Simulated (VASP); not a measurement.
Calculation: PBE GGA with spin-orbit coupling, VASP's PBE PAW potentials (set 64) (plane waves; VASP).

Input for VASP

KPOINTS:
```
Automatic mesh
0
Gamma
8 8 6
0 0 0
```

**INCAR**
```
SYSTEM = Al3Ni2
PREC = Accurate
ENCUT = 400
EDIFF = 1E-6
NELM = 100
ALGO = Normal
LREAL = .FALSE.
LASPH = .TRUE.
ISMEAR = 0
SIGMA = 0.05
GGA = PE
LMAXMIX = 4
LWAVE = .FALSE.
LCHARG = .FALSE.
LSORBIT = .TRUE.
MAGMOM = 0 0 0 0 0 0 0 0 0 0 0 0 0 0 0
GGA_COMPAT = .FALSE.
```

**KPOINTS_OPT**
```
k-points along high-symmetry lines
5
Line-mode
Reciprocal
  0.000000   0.000000   0.000000 ! GAMMA
  0.500000   0.000000   0.000000 ! M

  0.500000   0.000000   0.000000 ! M
  0.333333   0.333333   0.000000 ! K

  0.333333   0.333333   0.000000 ! K
  0.000000   0.000000   0.000000 ! GAMMA

  0.000000   0.000000   0.000000 ! GAMMA
  0.000000   0.000000   0.500000 ! A

  0.000000   0.000000   0.500000 ! A
  0.500000   0.000000   0.500000 ! L

  0.500000   0.000000   0.500000 ! L
  0.333333   0.333333   0.500000 ! H

  0.333333   0.333333   0.500000 ! H
  0.000000   0.000000   0.500000 ! A

  0.500000   0.000000   0.500000 ! L
  0.500000   0.000000   0.000000 ! M

  0.333333   0.333333   0.500000 ! H
  0.333333   0.333333   0.000000 ! K
```

File POSCAR:
```
Al3Ni2
1
    2.0182943719    -3.4957888682     0.0000000000
    2.0182943719     3.4957888682    -0.0000000000
    0.0000000000     0.0000000000     4.9181079537
Al Ni
3 2
Direct
  1.0000000000   0.0000000000   0.0000000000
  0.3333330000   0.6666670000   0.6474911796
  0.6666670000   0.3333330000   0.3525088204
  0.3333330000   0.6666670000   0.1467833501
  0.6666670000   0.3333330000   0.8532166499
```

POTCAR, in this order: Al Ni (PBE.64 set). Program: vasp_ncl.

The resulting files:

### OSZICAR
```
       N       E                     dE             d eps       ncg     rms          rms(c)
DAV:   1     0.153684720592E+03    0.15368E+03   -0.10078E+04  3600   0.138E+03
DAV:   2    -0.169444768754E+02   -0.17063E+03   -0.16557E+03  3608   0.325E+02
DAV:   3    -0.279930455690E+02   -0.11049E+02   -0.10642E+02  4152   0.103E+02
DAV:   4    -0.283804236678E+02   -0.38738E+00   -0.38479E+00  4412   0.172E+01
DAV:   5    -0.283931944056E+02   -0.12771E-01   -0.12752E-01  4516   0.310E+00    0.179E+01
DAV:   6    -0.345792543474E+02   -0.61861E+01   -0.10149E+02  4340   0.185E+02    0.267E+01
DAV:   7    -0.253803098085E+02    0.91989E+01   -0.29916E+01  4324   0.110E+02    0.360E+00
DAV:   8    -0.253420787878E+02    0.38231E-01   -0.38418E+00  5244   0.229E+01    0.274E+00
DAV:   9    -0.252676913728E+02    0.74387E-01   -0.48315E-01  4280   0.126E+01    0.827E-01
DAV:  10    -0.252634937689E+02    0.41976E-02   -0.18234E-02  4624   0.207E+00    0.444E-01
DAV:  11    -0.252630124287E+02    0.48134E-03   -0.10375E-02  5180   0.162E+00    0.190E-01
DAV:  12    -0.252628059543E+02    0.20647E-03   -0.29548E-03  4928   0.101E+00    0.781E-02
DAV:  13    -0.252627885594E+02    0.17395E-04   -0.10131E-04  4148   0.137E-01    0.467E-02
DAV:  14    -0.252627585888E+02    0.29971E-04   -0.85889E-05  5256   0.158E-01    0.810E-03
DAV:  15    -0.252627586660E+02   -0.77159E-07   -0.71826E-06  3848   0.257E-02
   1 F= -.25262759E+02 E0= -.25262261E+02  d E =-.995140E-03  mag=    -0.0000     0.0000    -0.0000
       N       E                     dE             ncg
```

File OUTCAR:
```
------------------------ aborting loop because EDIFF is reached ----------------------------------------
  FORCE on cell =-STRESS in cart. coord.  units (eV):
  Direction    XX          YY          ZZ          XY          YZ          ZX
  --------------------------------------------------------------------------------------
  Total       -0.0507837     -0.0507837      0.0098303      0.0000000      0.0000000      0.0000000
  in kB       -1.1724044     -1.1724047      0.2269452      0.0000000      0.0000000      0.0000000
  external PRESSURE =      -0.7059546 kB  Pullay stress =       0.0000000 kB
  volume of cell :       69.40
      direct lattice vectors                 reciprocal lattice vectors
     2.018294372 -3.495788868  0.000000000     0.247733932 -0.143029233  0.000000000
     2.018294372  3.495788868  0.000000000     0.247733932  0.143029233  0.000000000
     0.000000000  0.000000000  4.918107954     0.000000000  0.000000000  0.203330226
 POSITION                                       TOTAL-FORCE (eV/Angst)
 -----------------------------------------------------------------------------------
      0.00000      0.00000      0.00000         0.000000     -0.000000      0.000000
      2.01829      1.16527      3.18443         0.000000     -0.000000     -0.011761
      2.01829     -1.16527      1.73368         0.000000     -0.000000      0.011761
      2.01829      1.16527      0.72190        -0.000000      0.000000      0.003311
      2.01829     -1.16527      4.19621        -0.000000     -0.000000     -0.003311
 -----------------------------------------------------------------------------------
    total drift:                                0.000000     -0.000000      0.000000
  FREE ENERGIE OF THE ION-ELECTRON SYSTEM (eV)
  ---------------------------------------------------
  free  energy   TOTEN  =       -25.2627586660 eV

  energy  without entropy=      -25.2617635255  energy(sigma->0) =      -25.26226110

 Ion:    1  E_soc:     -0.0002121

 Ion:    2  E_soc:     -0.0001763

 Ion:    3  E_soc:     -0.0001763

 Ion:    4  E_soc:     -0.0138240

 Ion:    5  E_soc:     -0.0138240
```
(Selected blocks of OUTCAR.)

The compound is Al3Ni2 in the sg164 structure. It was relaxed first.
